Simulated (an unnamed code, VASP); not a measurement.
# Ta2GaCS2N (Ta2CS2 MXene under honeycomb GaN, AB): VASP beside the unnamed code, part 2 of 2

One calculation is typed for both programs; each brings its own data sets. How far apart do they land? Of the first pair: The structure shown is the start of the unnamed-code relaxation below; VASP solves that cell, so the two are compared at the walk's first step.

VASP 6.6.1 and the unnamed code.

So far: The starting structure; the unnamed code: relaxation, PBE with D4.

## (3) VASP: single point, PBE with D4, start cell, pair 1

Level of this step: PBE with D4; plane waves and PAW (S, Ta_pv, C, N, Ga_d) (VASP).

The same cell, functional, mesh and smearing now go to VASP, with its own data sets.

Lines of VASP's logs that name or quote its potential files are left out.

Input file INCAR:

```
SYSTEM = Ta2GaCS2N
PREC = Accurate
ENCUT = 520
EDIFF = 1E-06
NELM = 120
ISMEAR = -1
SIGMA = 0.05
LREAL = .FALSE.
ALGO = Normal
GGA = PE
IVDW = 13
NBANDS = 35
LASPH = .TRUE.
LORBIT = 11
LWAVE = .FALSE.
LCHARG = .FALSE.
ISIF = 2
LDIPOL = .TRUE.
IDIPOL = 3
DIPOL = 0.5 0.5 0.504
LVHAR = .TRUE.
GGA_COMPAT = .FALSE.
NELMDL = -8
KPAR = 2
```

Input file POSCAR:

```
Ta2GaCS2N
1.0
    3.2180400000      0.0000000000      0.0000000000
   -1.6090200000      2.7869040000      0.0000000000
    0.0000000000      0.0000000000     49.4163980000
S Ta C N Ga
2 2 1 1 1
Direct
    0.3333333333      0.6666666667      0.4067475740
    0.6666666667      0.3333333333      0.5305202131
    0.6666666667      0.3333333333      0.4428747316
    0.3333333333      0.6666666667      0.4943930555
    0.0000000000      0.0000000000      0.4686338936
    0.0000000000      0.0000000000      0.5932524260
    0.6666666667      0.3333333333      0.5932524260
```

Input file KPOINTS:

```
Automatic mesh
0
Gamma
12 12 1
0 0 0
```

Potentials, in the order of the species: S, Ta_pv, C, N and Ga_d (PBE family, release 64).

Started as:

```bash
$ mpirun -np 2 vasp_std
```

Numbers of over 12 decimals in the logs are rounded to 6 here.

Log:

```text
[banner, memory and clock lines left out]
running    2 mpi-ranks, on    1 nodes
 distrk:  each k-point on    1 cores,    2 groups
 distr:  one band on    1 cores,    1 groups

 POSCAR found type information on POSCAR S TaC N Ga
 POSCAR found :  5 types and       7 ions
 LDA part: xc-table for (Slater+PW92), standard interpolation
 POSCAR, INCAR and KPOINTS ok, starting setup
 FFT: planning ... GRIDC
 FFT: planning ... GRID_SOFT
 FFT: planning ... GRID
 WAVECAR not read
 entering main loop
       N       E                     dE             d eps       ncg     rms          rms(c)
DAV:   1     0.479157435325E+03    0.47916E+03   -0.25611E+04  1610   0.134E+03
DAV:   2    -0.244565951633E+01   -0.48160E+03   -0.47206E+03  1817   0.320E+02
DAV:   3    -0.621793168288E+02   -0.59734E+02   -0.59198E+02  1702   0.113E+02
DAV:   4    -0.647849160111E+02   -0.26056E+01   -0.25865E+01  1891   0.264E+01
DAV:   5    -0.648446620937E+02   -0.59746E-01   -0.59590E-01  1828   0.379E+00
DAV:   6    -0.648467418858E+02   -0.20798E-02   -0.20784E-02  2028   0.755E-01
DAV:   7    -0.648467868753E+02   -0.44990E-04   -0.44976E-04  1948   0.969E-02
DAV:   8    -0.648467879773E+02   -0.11019E-05   -0.11015E-05  1892   0.148E-02    0.296E+01
DAV:   9    -0.567194850440E+02    0.81273E+01   -0.41782E+01  2008   0.416E+01    0.140E+01
DAV:  10    -0.577363472947E+02   -0.10169E+01   -0.20911E+01  1916   0.247E+01    0.635E+00
DAV:  11    -0.600088663326E+02   -0.22725E+01   -0.32882E+01  1975   0.258E+01    0.961E+00
DAV:  12    -0.571642940171E+02    0.28446E+01   -0.86573E+01  2203   0.224E+01    0.266E+00
DAV:  13    -0.572403593632E+02   -0.76065E-01   -0.28630E+00  1793   0.718E+00    0.221E+00
DAV:  14    -0.570246172603E+02    0.21574E+00   -0.62453E-01  2052   0.364E+00    0.143E+00
[...]
DAV:  26    -0.567716822837E+02   -0.70584E-05   -0.93353E-05  1640   0.538E-02    0.458E-02
DAV:  27    -0.567717207483E+02   -0.38465E-04   -0.14108E-04  2126   0.543E-02    0.180E-02
DAV:  28    -0.567717913273E+02   -0.70579E-04   -0.46074E-05  1849   0.446E-02    0.788E-03
DAV:  29    -0.567718997192E+02   -0.10839E-03   -0.54234E-05  2029   0.333E-02    0.217E-02
DAV:  30    -0.567719483050E+02   -0.48586E-04   -0.13293E-04  1900   0.790E-02    0.193E-02
DAV:  31    -0.567719922356E+02   -0.43931E-04   -0.23036E-05  1636   0.374E-02    0.112E-02
DAV:  32    -0.567719948364E+02   -0.26008E-05   -0.46846E-06  1508   0.192E-02    0.118E-02
DAV:  33    -0.567719942597E+02    0.57663E-06   -0.40409E-07   851   0.342E-03
   1 F= -.58655668E+02 E0= -.58647115E+02  d E =-.171056E-01
```

Parts of OUTCAR (step 3):

```text
ion  position               nearest neighbor table
   1  0.333  0.667  0.407-   3 2.58   3 2.58   3 2.58
   2  0.667  0.333  0.531-   4 2.58   4 2.58   4 2.58
   3  0.667  0.333  0.443-   5 2.25   5 2.25   5 2.25   1 2.58   1 2.58   1 2.58   4 3.15   4 3.15
                             4 3.15
   4  0.333  0.667  0.494-   5 2.25   5 2.25   5 2.25   2 2.58   2 2.58   2 2.58   3 3.15   3 3.15
                             3 3.15
   5  0.000  0.000  0.469-   4 2.25   3 2.25   4 2.25   4 2.25   3 2.25   3 2.25
   6  0.000  0.000  0.593-   7 1.86   7 1.86   7 1.86
   7  0.667  0.333  0.593-   6 1.86   6 1.86   6 1.86

  LATTYP: Found a hexagonal cell.
 ALAT       =     3.2180400000
 C/A-ratio  =    15.3560546171

 Subroutine GETGRP returns: Found  6 space group operations
 (whereof  6 operations were pure point group operations)

The static configuration has the point symmetry C_3v.

 Found     19 irreducible k-points:

   k-points           NKPTS =     19   k-points in BZ     NKDIM =     19   number of bands    NBANDS=     35

   dimension x,y,z NGX =    24 NGY =   24 NGZ =  378
   dimension x,y,z NGXF=    48 NGYF=   48 NGZF=  756

   ENCUT  =  520.0 eV  38.22 Ry    6.18 a.u.   5.98  5.98 91.88*2*pi/ulx,y,z

   NELECT =      56.0000    total number of electrons

 k-points in reciprocal lattice and weights: Automatic mesh
   0.00000000  0.00000000  0.00000000       0.007
   0.08333333  0.00000000  0.00000000       0.042
   0.16666667  0.00000000  0.00000000       0.042
   0.25000000  0.00000000  0.00000000       0.042
   0.33333333  0.00000000  0.00000000       0.042
   0.41666667  0.00000000  0.00000000       0.042
   0.50000000  0.00000000  0.00000000       0.021
   0.08333333  0.08333333  0.00000000       0.042
   0.16666667  0.08333333  0.00000000       0.083
[...]
0.33333333  0.25000000  0.00000000       0.083
   0.33333333  0.33333333  0.00000000       0.014

 dipolmoment           0.000000      0.000000     -0.015209 electrons x Angstroem

 average (electrostatic) potential at core
       1 -94.1903       2 -94.2713       3 -46.2377       4 -46.2491       5 -57.8118
       6 -69.9529       7 -71.6500

 E-fermi :  -2.5392

 k-point     1 :       0.0000    0.0000    0.0000
  band No.  band energies     occupation
    ...
     24      -3.3067      2.00000
     25      -3.2140      2.00000
     26      -3.2140      2.00000
     27      -2.8113      1.99138
     28      -2.8113      1.99138
     29      -2.4625      0.35500
     30      -2.4625      0.35500
     31      -0.8645      0.00000
     32      -0.8645      0.00000
     33      -0.5300      0.00000
    ...

 k-point     2 :       0.0833    0.0000    0.0000
  band No.  band energies     occupation
    ...
     24      -3.8275      2.00000
     25      -3.6018      2.00000
     26      -3.3621      2.00000
     27      -3.2849      2.00000
     28      -3.2198      2.00000
     29      -2.2878      0.01303
     30      -2.1270      0.00053
     31      -0.8825      0.00000
     32      -0.6699      0.00000
     33      -0.3776      0.00000
    ...

 k-point     3 :       0.1667    0.0000    0.0000
  band No.  band energies     occupation
    ...
     24      -4.3203      2.00000
     25      -4.1741      2.00000
     26      -3.7330      2.00000
     27      -3.6596      2.00000
     28      -3.5825      2.00000
     29      -2.1770      0.00143
     30      -1.8852      0.00000
     31      -0.9034      0.00000
     32      -0.5116      0.00000
     33      -0.1516      0.00000
    ...

  DFT-D4 for vdW energy calculation

  Edisp (eV):   -1.88367

  Total      -2.39777    -2.39777   -11.82466     0.00000     0.00000    -0.00000
  in kB      -8.66830    -8.66829   -42.74791     0.00000     0.00000    -0.00000
  external pressure =      -20.03 kB  Pullay stress =        0.00 kB

  energy-cutoff  :      520.00
  volume of cell :      443.18
      direct lattice vectors                 reciprocal lattice vectors
     3.218040000  0.000000000  0.000000000     0.310748157  0.179410557  0.000000000
    -1.609020000  2.786904000  0.000000000     0.000000000  0.358821115  0.000000000
     0.000000000  0.000000000 49.416398000     0.000000000  0.000000000  0.020236198

 POSITION                                       TOTAL-FORCE (eV/Angst)
 -----------------------------------------------------------------------------------
     -0.00000      1.85794     20.10000        -0.000000      0.000000      1.903592
      1.60902      0.92897     26.21640         0.000000     -0.000000     -1.905652
      1.60902      0.92897     21.88527        -0.000000      0.000000     -0.057312
     -0.00000      1.85794     24.43112        -0.000000     -0.000000      0.113130
      0.00000      0.00000     23.15820        -0.000000     -0.000000     -0.002815
      0.00000      0.00000     29.31640         0.000000     -0.000000      0.133317
      1.60902      0.92897     29.31640        -0.000000     -0.000000     -0.184261
 -----------------------------------------------------------------------------------
    total drift:                                0.000006     -0.000002      0.000531

  FREE ENERGIE OF THE ION-ELECTRON SYSTEM (eV)
  ---------------------------------------------------
  free  energy   TOTEN  =       -58.6556680915 eV

  energy  without entropy=      -58.6385625411  energy(sigma->0) =      -58.64711532

 vacuum level on the upper side and lower side of the slab         2.431         2.738

 total charge
# of ion       s       p       d       tot
------------------------------------------
    1        1.365   2.310   0.000   3.675
    2        1.364   2.317   0.000   3.681
    3        0.287   6.215   2.289   8.791
    4        0.286   6.213   2.293   8.793
    5        0.862   1.535   0.000   2.398
    6        1.222   2.504   0.000   3.726
    7        0.830   0.888  10.157  11.875
--------------------------------------------------
tot          6.217  21.983  14.739  42.939

[... 3 further parts left out ...]
```

## (4) Side by side

Known differences besides the potentials themselves: the unnamed code cuts the interaction across the vacuum, VASP repeats the sheet with a dipole correction (LDIPOL); the data sets hold 60 valence electrons in the unnamed code (on its default PAW (the set named soft_2) files) and 56 in VASP; the cutoff is 420 eV in the unnamed code and 520 eV in VASP. Total energies have different zeros and are not compared.

Forces (eV/Å; atoms numbered as in POSCAR):

| atom | unnamed code x, y, z | VASP x, y, z |
| --- | --- | --- |
| S1 | 0.000, 0.000, 1.902 | 0.000, 0.000, 1.904 |
| S2 | 0.000, 0.000, -1.902 | 0.000, 0.000, -1.906 |
| Ta3 | 0.000, 0.000, -0.028 | 0.000, 0.000, -0.057 |
| Ta4 | 0.000, 0.000, 0.087 | 0.000, 0.000, 0.113 |
| C5 | 0.000, 0.000, -0.003 | 0.000, 0.000, -0.003 |
| N6 | 0.000, 0.000, 0.132 | 0.000, 0.000, 0.133 |
| Ga7 | 0.000, 0.000, -0.187 | 0.000, 0.000, -0.184 |

The forces differ by 8.6 meV/Å r.m.s., which is 1.5 % of the r.m.s. force of 0.591 eV/Å (both taken over all components). Where the cell holds vacuum, a pressure given here is an average over it and none of the material.

## (5) the unnamed code: relaxation, PBE with D4

This run makes the geometry at which the two programs are then compared.

The structure compared here is the end of the unnamed-code relaxation.

This is the run of step 2 again, met here at its other cell.

## (6) VASP: single point, PBE with D4, relaxed cell, pair 2

The same cell, functional, mesh and smearing now go to VASP, with its own data sets.

INCAR is that of step 3.

Input file POSCAR:

```
Ta2GaCS2N
1.0
    3.2434399647      0.0000000000      0.0000000000
   -1.6217199823      2.8089014051      0.0000000000
    0.0000000000      0.0000000000     49.4163980780
S Ta C N Ga
2 2 1 1 1
Direct
    0.3333333333      0.6666666667      0.4137077231
    0.6666666667      0.3333333333      0.5278881496
    0.6666666667      0.3333333333      0.4467704020
    0.3333333333      0.6666666667      0.4949183156
    0.0000000000      0.0000000000      0.4708202792
    0.0000000000      0.0000000000      0.5883304002
    0.6666666667      0.3333333333      0.5872390516
```

KPOINTS is that of step 3.

Started as:

```bash
$ mpirun -np 2 vasp_std
```

Log:

```text
[... set-up lines as in an earlier step ...]
 entering main loop
       N       E                     dE             d eps       ncg     rms          rms(c)
DAV:   1     0.486549325121E+03    0.48655E+03   -0.25749E+04  1610   0.134E+03
DAV:   2    -0.106938063349E+01   -0.48762E+03   -0.47703E+03  1808   0.318E+02
DAV:   3    -0.624083610115E+02   -0.61339E+02   -0.60915E+02  1737   0.114E+02
DAV:   4    -0.650382617575E+02   -0.26299E+01   -0.26151E+01  1915   0.268E+01
[...]
DAV:  41    -0.571605805516E+02   -0.24558E-05   -0.71251E-06  1320   0.123E-02    0.479E-02
DAV:  42    -0.571605791797E+02    0.13719E-05   -0.35485E-07   860   0.393E-03    0.468E-02
DAV:  43    -0.571605801642E+02   -0.98448E-06   -0.10790E-06   814   0.891E-03
   1 F= -.59119819E+02 E0= -.59111894E+02  d E =-.158502E-01
```

From OUTCAR (step 6):

```text
  Edisp (eV):   -1.95924

  Total       0.01150     0.01150     0.00694     0.00000    -0.00000    -0.00000
  in kB       0.04093     0.04093     0.02468     0.00000    -0.00000    -0.00000
  external pressure =        0.04 kB  Pullay stress =        0.00 kB

 POSITION                                       TOTAL-FORCE (eV/Angst)
 -----------------------------------------------------------------------------------
     -0.00000      1.87260     20.44395         0.000000     -0.000000     -0.001701
      1.62172      0.93630     26.08633         0.000000     -0.000000      0.001813
      1.62172      0.93630     22.07778        -0.000000     -0.000000     -0.029586
     -0.00000      1.87260     24.45708         0.000000      0.000000      0.024384
      0.00000      0.00000     23.26624         0.000000     -0.000000     -0.000660
      0.00000      0.00000     29.07317         0.000000     -0.000000     -0.003494
      1.62172      0.93630     29.01924        -0.000000      0.000000      0.009244
 -----------------------------------------------------------------------------------
    total drift:                                0.000006     -0.000003     -0.001654

  FREE ENERGIE OF THE ION-ELECTRON SYSTEM (eV)
  ---------------------------------------------------
  free  energy   TOTEN  =       -59.1198190397 eV

  energy  without entropy=      -59.1039688598  energy(sigma->0) =      -59.11189395

[... 1 part as in an earlier step ...]

[... 2 further parts left out ...]
[key lines of the parts left out:]
E-fermi :  -2.7116
```

## (7) Differences

What differs besides the data sets and the points named for the pairs above, as far as they apply: the data sets hold 60 valence electrons in the unnamed code (on its default PAW (the set named soft_2) files) and 56 in VASP. Total energies have different zeros and are not compared.

The largest component of a force difference here is 30 meV/Å. VASP's last cycles still show a density residual of 5e-03, so its state may not be settled. Where the cell holds vacuum, a pressure given here is an average over it and none of the material.

## (8) Summary of results

```yaml
r_m_s_force_difference_single_point_pbe_with_d4_start_cell_pair_1: 1.5 % of the r.m.s. force
r_m_s_force_difference_single_point_pbe_with_d4_relaxed_cell_pair_2: 8.7 meV/Å
```

**Reading.** The r.m.s. force difference is 8.7 meV/Å (single point, PBE with D4, relaxed cell, pair 2), within the 12 meV/Å picked in this series as the mark of a large difference. The data sets hold unlike numbers of valence electrons (60 in the unnamed code and 56 in VASP), so part of the differences may come from the potentials. Such differences can come from data sets, numerical settings and the points named under the comparisons, not from the functional's error against experiment.

[Lines on the potential files, build, host, timing and source positions are cut from VASP's logs without a mark.]

[Logs are printed without paths, hosts, clocks, repeated set-up lines and the standing remarks that a program may print on its own settings, such as how far it seeks lower states.]

[Hosts, paths, dates, database ids (printed as entryN), source tags and the programs' standing remarks are cut or masked in the printed files.]

[VASP runs that did not converge can be left out without a line of their own.]
